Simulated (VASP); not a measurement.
A convergence study with VASP on CuI (space group P6_3mc): one setting is varied, all else stays as given below, so the limit is that of these other settings.

```yaml
crystal:
  lattice:
    - [4.24370, 0.00000, 0.00000]
    - [-2.12185, 3.67515, 0.00000]
    - [0.00000, 0.00000, 6.98836]
  atoms:
    - { symbol: Cu, position: [0.66667, 0.33333, 0.87268] }
    - { symbol: Cu, position: [0.33333, 0.66667, 0.37268] }
    - { symbol: I, position: [0.66667, 0.33333, 0.50232] }
    - { symbol: I, position: [0.33333, 0.66667, 0.00232] }
```

Method: PBE GGA, VASP's PBE PAW potentials (set 64) (plane waves; VASP). The tightest run used: 550 eV cut-off, 11×11×6 Monkhorst-Pack mesh, Gaussian smearing of 0.050 eV, potentials Cu I.

```tsv
setting	E (eV/atom)	pressure (GPa)	irreducible k-points
1×1×1 mesh	0.1474	27.35	1
2×2×1 mesh	-2.8639	0.67	2
3×3×2 mesh	-2.7336	1.95	3
```

Problem. These are the cheaper rows. Estimate the results at 11×11×6 mesh, and how far the last row shown lies from them.

Solution. 
| quantity | tightest run | last row shown is off by |
|---|---|---|
| E (eV/atom) | -2.7750 | 0.0415 |
| pressure (GPa) | 1.31 | 0.63 |

Left out are rungs that failed or repeat a setting and relaxations that didn't move; long series are thinned to 24 rows.

The structure comes from a computed database's CuI entry (P6_3mc); how it stands against other phases isn't given here. The cell was not relaxed at this level.
